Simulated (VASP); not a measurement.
# LuP (P1) in VASP: single point with r2SCAN

Aim: the single point of LuP with r2SCAN.

Everything below comes from runs of VASP 6.6.1. Logs are shortened: lines on timing, memory, paths and dates and some standing lists are left out, and cuts for length are marked.

## 1. The cell of the first run

The typed cell holds 2 atoms: a = 3.968 Å, b = 3.962 Å, c = 3.923 Å, α = 60.04°, β = 60.05°, γ = 59.85°.

## 2. Single point, r2SCAN

The input, POSCAR:

```
LuP
1.0
   -0.0071194500      2.7948769900      2.8171261500
    2.7892659400     -0.0035124900      2.8135181800
    2.7729772400      2.7749813300      0.0127762100
Lu P
1 1
Direct
    0.0134970000      0.0168230000      0.9779440000
    0.4941160000      0.5053570000      0.5017410000
```

The input, INCAR.step1:

```
  ALGO = Normal
  EDIFF = 1E-4
  ENCUT = 520
  GGA = PE
  ISMEAR = -5
  LASPH = T
  LCHARG = F
  LREAL = F
  LWAVE = T
  NELM = 100
  PREC = Accurate
  SIGMA = 0.0457
```

The input, INCAR.step2:

```
  ALGO = Normal
  EDIFF = 1E-7
  ENCUT = 520
  ISIF = 2
  ISMEAR = -1
  ISTART = 1
  LASPH = T
  LCHARG = F
  LMIXTAU = T
  LORBIT = 10
  LREAL = F
  LWAVE = F
  METAGGA = R2SCAN
  NELM = 100
  PREC = Accurate
  SIGMA = 0.0457
```

The input, KPOINTS:

```
Automatic mesh
0
Gamma
  6 6 6
  0.5 0 0.5
```

Potentials or basis: VASP PAW PBE potentials, release 64 (Lu, P).

Run with:

```console
> cat potpaw_PBE.64/Lu/POTCAR potpaw_PBE.64/P/POTCAR > POTCAR
> cp INCAR.step1 INCAR
> mpirun -np 1 vasp_std > vasp.out
> cp INCAR.step2 INCAR
> mpirun -np 1 vasp_std > vasp.out
```

OUTCAR:

```text
EDIFF = 1E-7
   ENCUT = 520
   ISIF = 2
   ISMEAR = -1
   ISTART = 1
   LASPH = T
   LORBIT = 10
   LREAL = F
   METAGGA = R2SCAN
   NELM = 100
   PREC = Accurate

 ion  position               nearest neighbor table
   1  0.013  0.017  0.978-   2 2.72   2 2.75   2 2.78   2 2.80   2 2.82   2 2.90
   2  0.494  0.505  0.502-   1 2.72   1 2.75   1 2.78   1 2.80   1 2.82   1 2.90

  LATTYP: Found a triclinic cell.
 ALAT       =     3.9683230489
 B/A-ratio  =     0.9969211428
 C/A-ratio  =     0.9885838775
 COS(alpha) =     0.0007224035
 COS(beta)  =     0.4992340526
 COS(gamma) =     0.5001067307

  Lattice vectors:

 A1 = (   0.0071194500,  -2.7948769900,  -2.8171261500)
 A2 = (   2.7963853900,  -2.7983894800,  -0.0036079700)
 A3 = (  -2.7729772400,  -2.7749813300,  -0.0127762100)

Analysis of symmetry for initial positions (statically):
=====================================================================
 Subroutine PRICEL returns:
 Original cell was already a primitive cell.

 Routine SETGRP: Setting up the symmetry group for a
 triclinic supercell.

 Subroutine GETGRP returns: Found  1 space group operations
 (whereof  1 operations were pure point group operations)
 out of a pool of  2 trial point group operations.

The static configuration has the point symmetry C_1 .

Analysis of symmetry for dynamics (positions and initial velocities):
=====================================================================
 Subroutine PRICEL returns:
 Original cell was already a primitive cell.

 Routine SETGRP: Setting up the symmetry group for a
 triclinic supercell.

 Subroutine GETGRP returns: Found  1 space group operations
 (whereof  1 operations were pure point group operations)
 out of a pool of  2 trial point group operations.

The dynamic configuration has the point symmetry C_1 .

 Subroutine INISYM returns: Found  1 space group operations
 (whereof  1 operations are pure point group operations),
 and found     1 'primitive' translations

----------------------------------------------------------------------------------------

                                     Primitive cell

  volume of cell :      43.5936

  direct lattice vectors                    reciprocal lattice vectors
    -0.007119450  2.794876990  2.817126150    -0.179097646  0.178149808  0.177776251
     2.789265940 -0.003512490  2.813518180     0.178507175 -0.179198862  0.178234705
     2.772977240  2.774981330  0.012776210     0.180607664  0.180708880 -0.178825241

  length of vectors
     3.968323049  3.961805317  3.923020187     0.308897582  0.309426330  0.311854604

  position of ions in fractional coordinates (direct lattice)
     0.013497000  0.016823000  0.977944000
     0.494116000  0.505357000  0.501741000

  ion indices of the primitive-cell ions
   primitive index   ion index
                 1           1
                 2           2

----------------------------------------------------------------------------------------

 KPOINTS: Automatic mesh

Automatic generation of k-mesh.
 Grid dimensions read from file:
 generate k-points for:    6    6    6

 Generating k-lattice:

  Cartesian coordinates                     Fractional coordinates (reciprocal lattice)
    -0.029849608  0.029691635  0.029629375     0.166666667  0.000000000 -0.000000000
     0.029751196 -0.029866477  0.029705784     0.000000000  0.166666667 -0.000000000
     0.030101277  0.030118147 -0.029804207    -0.000000000 -0.000000000  0.166666667

  Length of vectors
     0.051482930  0.051571055  0.051975767

  Shift w.r.t. Gamma in fractional coordinates (k-lattice)
     0.500000000  0.000000000  0.500000000

 Subroutine IBZKPT returns following result:
 ===========================================

 Found    108 irreducible k-points:

 Following reciprocal coordinates:
            Coordinates               Weight
  0.083333  0.000000  0.083333      2.000000
  0.250000 -0.000000  0.083333      2.000000
  0.416667 -0.000000  0.083333      2.000000
 -0.416667  0.000000  0.083333      2.000000
 -0.250000  0.000000  0.083333      2.000000
 -0.083333  0.000000  0.083333      2.000000
[... 16 lines left out ...]
 -0.250000  0.500000  0.083333      2.000000
 -0.083333  0.500000  0.083333      2.000000
 [... further k-points ...]
   k-points           NKPTS =    108   k-points in BZ     NKDIM =    108   number of bands    NBANDS=     19
   number of dos      NEDOS =    301   number of ions     NIONS =      2
   total plane-waves  NPLWV =  27000
   dimension x,y,z NGX =    30 NGY =   30 NGZ =   30
   dimension x,y,z NGXF=    60 NGYF=   60 NGZF=   60
   ions per type =               1   1
   NGX,Y,Z   is equivalent  to a cutoff of  12.57, 12.59, 12.71 a.u.
   NGXF,Y,Z  is equivalent  to a cutoff of  25.14, 25.18, 25.43 a.u.
 SYSTEM =  unknown system
   PREC   = accura    normal or accurate (medium, high low for compatibility)
   ISTART =      1    job   : 0-new  1-cont  2-samecut
   ICHARG =      0    charge: 1-file 2-atom 10-const
   ISPIN  =      1    spin polarized calculation?
   LNONCOLLINEAR =      F non collinear calculations
   LSORBIT =      F    spin-orbit coupling
   LASPH  =      T    aspherical Exc in radial PAW
   ENCUT  =  520.0 eV  38.22 Ry    6.18 a.u.   7.38  7.37  7.29*2*pi/ulx,y,z
   NELM   =    100;   NELMIN=  2; NELMDL=  0     # of ELM steps
   EDIFF  = 0.1E-06   stopping-criterion for ELM
   LREAL  =      F    real-space projection
   EDIFFG = 0.1E-05   stopping-criterion for IOM
   NSW    =      0    number of steps for IOM
   IBRION =     -1    ionic relax: 0-MD 1-quasi-New 2-CG
   NFREE  =      0    steps in history (QN), initial steepest desc. (CG)
   ISIF   =      2    stress and relaxation
   ISYM   =      2    0-nonsym 1-usesym 2-fastsym
   POTIM  = 0.5000    time-step for ionic-motion
   TEBEG  =    0.0;   TEEND  =   0.0 temperature during run
   PSTRESS=    0.0 pullay stress
   NELECT =      30.0000    total number of electrons
   NUPDOWN=      -1.0000    fix difference up-down
   EMIN   =  10.00;   EMAX   =-10.00  energy-range for DOS
   EFERMI =   0.00;   METHOD = LEGACY
   ISMEAR =    -1;   SIGMA  =   0.05  broadening in eV -4-tet -1-fermi 0-gaus
   EFERMI_NEDOS =   21; number of points for ismear=-14 and -15
   IALGO  =     38    algorithm
   IMIX   =      4    mixing-type and parameters
     AMIX     =   0.40;   BMIX     =  1.00
     AMIX_MAG =   1.60;   BMIX_MAG =  1.00
  volume/ion in A,a.u.               =      21.80       147.09
  Fermi-wavevector in a.u.,A,eV,Ry     =   1.445355  2.731324 28.423255  2.089050
  Thomas-Fermi vector in A             =   2.563546
   LORBIT       =     10    0 simple, 1 ext, 2 COOP (PROOUT), +10 PAW based schemes
   METAGGA = R2SCAN    functional components
   LHFCALC =     F    Hartree Fock is set to
   AEXX    =    0.0000 exact exchange contribution
   IVDW    =     0    specifies the selected vdW correction
   LEPSILON=     F    determine dielectric tensor
   LRPA    =     F    only Hartree local field effects (RPA)
 non-spin polarized calculation
  energy-cutoff  :      520.00
  volume of cell :       43.59
 maximum number of plane-waves:      1201
 NGX is ok and might be reduce to    30
   NGX = 15   NGY = 15   NGZ = 15

 number of electron      30.0000001 magnetization

 Free energy of the ion-electron system (eV)
  ---------------------------------------------------
  ext. energy  EPLUGINS =         0.00000000
  ---------------------------------------------------
  free energy    TOTEN  =       -50.60037571 eV

  energy without entropy =      -50.59888986  energy(sigma->0) =      -50.59963279

 E-fermi :   3.9366     XC(G=0): -11.4727

 val. band max:        3.8890775305   @ k =   0.0833   0.0000   0.0833
 cond. band min:       3.9453798030   @ k =   0.0833   0.0000   0.0833
 fundamental gap:      0.0563022725
 Fermi energy:         3.9365506303

 k-point     1 :       0.0833    0.0000    0.0833
  band No.  band energies     occupation
      1     -53.6772      2.00000
      2     -23.6467      2.00000
      3     -23.6439      2.00000
      4     -23.6361      2.00000
      5      -7.4496      2.00000
      6      -0.9643      2.00000
[... 11 lines left out ...]
     18       6.3360      0.00000
     19       6.7158      0.00000

 k-point     2 :       0.2500   -0.0000    0.0833
  band No.  band energies     occupation
      1     -53.6755      2.00000
      2     -23.7022      2.00000
      3     -23.6514      2.00000
      4     -23.6440      2.00000
      5      -6.8856      2.00000
      6      -0.9779      2.00000
[... 11 lines left out ...]
     18       7.1447      0.00000
     19       8.5167      0.00000

 k-point     3 :       0.4167   -0.0000    0.0833
  band No.  band energies     occupation
      1     -53.6734      2.00000
      2     -23.7720      2.00000
      3     -23.6591      2.00000
      4     -23.6521      2.00000
      5      -5.9898      2.00000
      6      -1.0128      2.00000
[... 11 lines left out ...]
     18       8.4676      0.00000
     19      10.0304      0.00000

 k-point     4 :      -0.4167    0.0000    0.0833
  band No.  band energies     occupation
      1     -53.6730      2.00000
      2     -23.7852      2.00000
      3     -23.6622      2.00000
      4     -23.6516      2.00000
      5      -5.7745      2.00000
      6      -1.0545      2.00000
[... 11 lines left out ...]
     18       8.8960      0.00000
     19       9.4588      0.00000

 k-point     5 :      -0.2500    0.0000    0.0833
  band No.  band energies     occupation
      1     -53.6747      2.00000
      2     -23.7301      2.00000
      3     -23.6561      2.00000
      4     -23.6433      2.00000
      5      -6.5859      2.00000
      6      -0.9866      2.00000
[... 11 lines left out ...]
     18       7.7169      0.00000
     19       9.0222      0.00000

 k-point     6 :      -0.0833    0.0000    0.0833
  band No.  band energies     occupation
      1     -53.6768      2.00000
      2     -23.6642      2.00000
      3     -23.6420      2.00000
      4     -23.6368      2.00000
      5      -7.3286      2.00000
      6      -0.9678      2.00000
[... 11 lines left out ...]
     18       6.4568      0.00000
     19       7.0806      0.00000

 k-point     7 :       0.0833    0.1667    0.0833
  band No.  band energies     occupation
      1     -53.6769      2.00000
      2     -23.6624      2.00000
      3     -23.6425      2.00000
      4     -23.6378      2.00000
      5      -7.3296      2.00000
      6      -0.9690      2.00000
[... 11 lines left out ...]
     18       6.4101      0.00000
     19       7.0552      0.00000

 k-point     8 :       0.2500    0.1667    0.0833
  band No.  band energies     occupation
      1     -53.6758      2.00000
      2     -23.6902      2.00000
      3     -23.6502      2.00000
      4     -23.6446      2.00000
      5      -7.0106      2.00000
      6      -0.9693      2.00000
[... 256 lines left out ...]
 k-point    20 :       0.2500    0.5000    0.0833
  band No.  band energies     occupation
      1     -53.6726      2.00000
      2     -23.7620      2.00000
      3     -23.6835      2.00000
      4     -23.6653      2.00000
      5      -5.9722      2.00000
      6      -0.9536      2.00000
[... 11 lines left out ...]
     18       8.8987      0.00000
     19       9.5716      0.00000

 k-point    21 :       0.4167    0.5000    0.0833
  band No.  band energies     occupation
      1     -53.6719      2.00000
      2     -23.7634      2.00000
      3     -23.6890      2.00000
      4     -23.6823      2.00000
      5      -6.1057      2.00000
      6      -0.9382      2.00000
[... 11 lines left out ...]
     18       8.5910      0.00000
     19       9.7314      0.00000

 k-point    22 :      -0.4167    0.5000    0.0833
  band No.  band energies     occupation
      1     -53.6715      2.00000
      2     -23.7694      2.00000
      3     -23.6909      2.00000
      4     -23.6884      2.00000
      5      -6.0651      2.00000
      6      -0.9388      2.00000
[... 11 lines left out ...]
     18       8.4433      0.00000
     19       9.5665      0.00000

 k-point    23 :      -0.2500    0.5000    0.0833
  band No.  band energies     occupation
      1     -53.6718      2.00000
      2     -23.7588      2.00000
      3     -23.7059      2.00000
      4     -23.6743      2.00000
      5      -5.8782      2.00000
      6      -0.9425      2.00000
[... 11 lines left out ...]
     18       8.9756      0.00000
     19       9.6867      0.00000

 k-point    24 :      -0.0833    0.5000    0.0833
  band No.  band energies     occupation
      1     -53.6726      2.00000
      2     -23.7830      2.00000
      3     -23.6744      2.00000
      4     -23.6571      2.00000
      5      -5.7139      2.00000
      6      -0.9863      2.00000
[... 11 lines left out ...]
     18       8.9523      0.00000
     19       9.8435      0.00000

 [... further k-points ...]

------------------------ aborting loop because EDIFF is reached ----------------------------------------

  FORCE on cell =-STRESS in cart. coord.  units (eV):
  Direction    XX          YY          ZZ          XY          YZ          ZX
  --------------------------------------------------------------------------------------
  -------------------------------------------------------------------------------------
  Total       -0.5884617     -0.7189175     -0.7869186      0.1449440     -0.0742760     -0.0130088
  in kB      -21.6275035    -26.4220946    -28.9213112      5.3270684     -2.7298371     -0.4781077
  external PRESSURE =     -25.6569698 kB  Pullay stress =       0.0000000 kB

 VOLUME and BASIS-vectors are now :
 -----------------------------------------------------------------------------
  energy-cutoff  :      520.00
  volume of cell :       43.59
      direct lattice vectors                 reciprocal lattice vectors
    -0.007119450  2.794876990  2.817126150    -0.179097646  0.178149808  0.177776251
     2.789265940 -0.003512490  2.813518180     0.178507175 -0.179198862  0.178234705
     2.772977240  2.774981330  0.012776210     0.180607664  0.180708880 -0.178825241

 POSITION                                       TOTAL-FORCE (eV/Angst)
 -----------------------------------------------------------------------------------
      2.75864      2.75144      0.09785         0.177793      0.061171     -0.410743
      2.79737      2.77154      2.82023        -0.177793     -0.061171      0.410743
 -----------------------------------------------------------------------------------
    total drift:                                0.003151      0.006692     -0.010509

  FREE ENERGIE OF THE ION-ELECTRON SYSTEM (eV)
  ---------------------------------------------------
  free  energy   TOTEN  =       -50.6003757140 eV

  energy  without entropy=      -50.5988898565  energy(sigma->0) =      -50.59963279

 total charge

# of ion       s       p       d       f       tot
--------------------------------------------------
    1        2.195   6.079   0.791  14.002  23.068
    2        1.010   1.599   0.000   0.000   2.609
--------------------------------------------------
tot          3.206   7.678   0.791  14.002  25.677
```

It took 6.4 min on 1 thread of Intel Xeon Platinum 8488C (Sapphire Rapids), shared host; peak memory 0.25 GiB.

Results:

- Free energy: -50.6004 eV
- Pressure: -2.6 GPa
- Largest force: 0.452 eV/Å
- Band gap on the k mesh: zero (bands 15 and 16 overlap by 0.08 eV)
- Valence electrons inside the program's atomic spheres: Lu 23.07; P 2.61

Forces on the atoms (eV/Å):
```
Lu   0.178  0.061 -0.411
P   -0.178 -0.061  0.411
```

Stress tensor (GPa, compression positive):
```
-2.16  0.53 -0.05
 0.53 -2.64 -0.27
-0.05 -0.27 -2.89
```

Levels at points of the mesh, in eV from the Fermi level:
| k point | band 13 | band 14 | band 15 | band 16 | band 17 | band 18 |
| --- | --- | --- | --- | --- | --- | --- |
| (0.08, 0.00, 0.08) | -0.73 | -0.05 | 0.01 | 1.66 | 2.29 | 2.40 |

Caveat: semilocal functionals underestimate gaps, and a narrow one can read as zero; the PAW data sets were made with another functional, which shifts forces and pressure a little; spin-orbit coupling is left out, which moves the levels of the heavy elements.

The gap in the log of VASP goes by the Fermi energy; the results here count the filled bands.